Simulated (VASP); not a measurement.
# NaY3 (Pm-3m) in VASP: further runs, part 2 of 2

VASP 6.6.1.

## Step 3: Relaxation of cell and atoms, PBEsol

This run uses another cell than the first one, of 34.45 Å³/atom.

Input file INCAR:

```
  ALGO = Normal
  EDIFF = 1E-7
  EDIFFG = -0.02
  ENCUT = 600
  GGA = PS
  IBRION = 2
  ISIF = 3
  ISMEAR = 1
  LASPH = True
  LCHARG = False
  LREAL = False
  LWAVE = False
  NELM = 80
  NSW = 60
  PREC = Accurate
  SIGMA = 0.1
```

Input file KPOINTS:

```
k-points
0
Gamma
  5 5 5
```

Input file POSCAR:

```
NaY3
1.0
    5.1650000000      0.0000000000      0.0000000000
    0.0000000000      5.1650000000      0.0000000000
    0.0000000000      0.0000000000      5.1650000000
Na Y
1 3
Direct
    0.0000000000      0.0000000000      0.0000000000
    0.0000000000      0.5000000000      0.5000000000
    0.5000000000      0.0000000000      0.5000000000
    0.5000000000      0.5000000000      0.0000000000
```

Potentials or basis: VASP PAW PBE potentials, release 64 (Na_pv, Y_sv).

Command:

```bash
$ cat potpaw_PBE.64/Na_pv/POTCAR potpaw_PBE.64/Y_sv/POTCAR > POTCAR
$ mpirun -np 1 vasp_std > vasp.out
```

OUTCAR:

```text
EDIFF = 1E-7
   EDIFFG = -0.02
   ENCUT = 600
   GGA = PS
   IBRION = 2
   ISIF = 3
   ISMEAR = 1
   LASPH = True
   LREAL = False
   NELM = 80
   NSW = 60
   PREC = Accurate

 ion  position               nearest neighbor table
   1  0.000  0.000  0.000-
   2  0.000  0.500  0.500-   3 3.65   4 3.65   4 3.65   3 3.65   3 3.65   4 3.65   4 3.65   3 3.65

   3  0.500  0.000  0.500-   2 3.65   4 3.65   4 3.65   2 3.65   4 3.65   4 3.65   2 3.65   2 3.65

   4  0.500  0.500  0.000-   2 3.65   3 3.65   2 3.65   3 3.65   3 3.65   3 3.65   2 3.65   2 3.65

  LATTYP: Found a simple cubic cell.
 ALAT       =     5.1650000000

  Lattice vectors:

 A1 = (   5.1650000000,   0.0000000000,   0.0000000000)
 A2 = (   0.0000000000,   5.1650000000,   0.0000000000)
[... 174 lines left out ...]
  -------------------------------------------------------------------------------------
  Total       -2.4637761     -2.4637761     -2.4637761      0.0000000      0.0000000     -0.0000000
  in kB      -28.6484307    -28.6484307    -28.6484307      0.0000000      0.0000000     -0.0000000
  external PRESSURE =     -28.6484307 kB  Pullay stress =       0.0000000 kB
[... 63 lines left out ...]
--------------------------------------- Ionic step        3  -------------------------------------------

 number of electron      39.9999995 magnetization

 Free energy of the ion-electron system (eV)
  ---------------------------------------------------
  ext. energy  EPLUGINS =         0.00000000
  ---------------------------------------------------
  free energy    TOTEN  =       -20.55035874 eV

  energy without entropy =      -20.54558395  energy(sigma->0) =      -20.54876714

 E-fermi :   2.6658     XC(G=0):  -9.1605

 val. band max:        2.6522164447   @ k =   0.2000   0.2000   0.0000
 cond. band min:       2.6775436351   @ k =   0.4000   0.0000   0.0000
 fundamental gap:      0.0253271904
 Fermi energy:         2.6658276790

 k-point     1 :       0.0000    0.0000    0.0000
  band No.  band energies     occupation
      1     -40.1510      2.00000
      2     -40.0705      2.00000
      3     -40.0705      2.00000
      4     -20.8080      2.00000
      5     -20.8080      2.00000
      6     -20.8080      2.00000
[... 290 lines left out ...]
  FREE ENERGIE OF THE ION-ELECTRON SYSTEM (eV)
  ---------------------------------------------------
  free  energy   TOTEN  =       -20.5503587367 eV

  energy  without entropy=      -20.5455839534  energy(sigma->0) =      -20.54876714

 reached required accuracy - stopping structural energy minimisation
```

CONTCAR:

```text
NaY3
   1.00000000000000
     4.9817268481214070    0.0000000000000000   -0.0000000000000000
     0.0000000000000000    4.9817268481214070    0.0000000000000000
     0.0000000000000000    0.0000000000000000    4.9817268481214070
  Na              Y
     1     3
Direct
     0.0000000000000000    0.0000000000000000    0.0000000000000000
     0.0000000000000000    0.5000000000000000    0.5000000000000000
     0.5000000000000000    0.0000000000000000    0.5000000000000000
     0.5000000000000000    0.5000000000000000    0.0000000000000000

  0.00000000E+00  0.00000000E+00  0.00000000E+00
  0.00000000E+00  0.00000000E+00  0.00000000E+00
  0.00000000E+00  0.00000000E+00  0.00000000E+00
  0.00000000E+00  0.00000000E+00  0.00000000E+00
```

Wall time 2.2 min (1 thread of Oxide Virtual Turin-like, shared host); peak memory 0.26 GiB.

What came out:

| Property | Result |
| --- | --- |
| Free energy | -20.5504 eV |
| Relaxed volume | 30.91 Å³/atom |
| Relaxed cell | a = 4.982 Å, b = 4.982 Å, c = 4.982 Å, α = 90.00°, β = 90.00°, γ = 90.00° |
| Space group after relaxing (to 0.1 Å) | Pm-3m (No. 221) |
| Energy gained by relaxing | 34.5 meV/atom |
| Ionic steps | 3 |
| Pressure after relaxing | 0.0 GPa |
| Band gap on the k mesh | zero (bands 20 and 21 overlap by 0.78 eV) |

Step by step:
```tsv
step	energy change (eV)	largest force (eV/Å)	pressure (GPa)	volume (Å³)
1	0.0000	0.0000	-2.86	137.79
2	-0.1338	0.0000	-0.57	125.87
3	-0.1380	0.0000	-0.03	123.63
```

Final structure:
```yaml
crystal:
  lattice:
    - [4.98173, 0.00000, 0.00000]
    - [0.00000, 4.98173, 0.00000]
    - [0.00000, 0.00000, 4.98173]
  atoms:
    - { symbol: Na, position: [0.00000, 0.00000, 0.00000] }
    - { symbol: Y, position: [0.00000, 0.50000, 0.50000] }
    - { symbol: Y, position: [0.50000, 0.00000, 0.50000] }
    - { symbol: Y, position: [0.50000, 0.50000, 0.00000] }
```

Caveat: the PAW data sets were made with another functional, which shifts forces and pressure a little.

The gap in the log of VASP goes by the Fermi energy; the results here count the filled bands.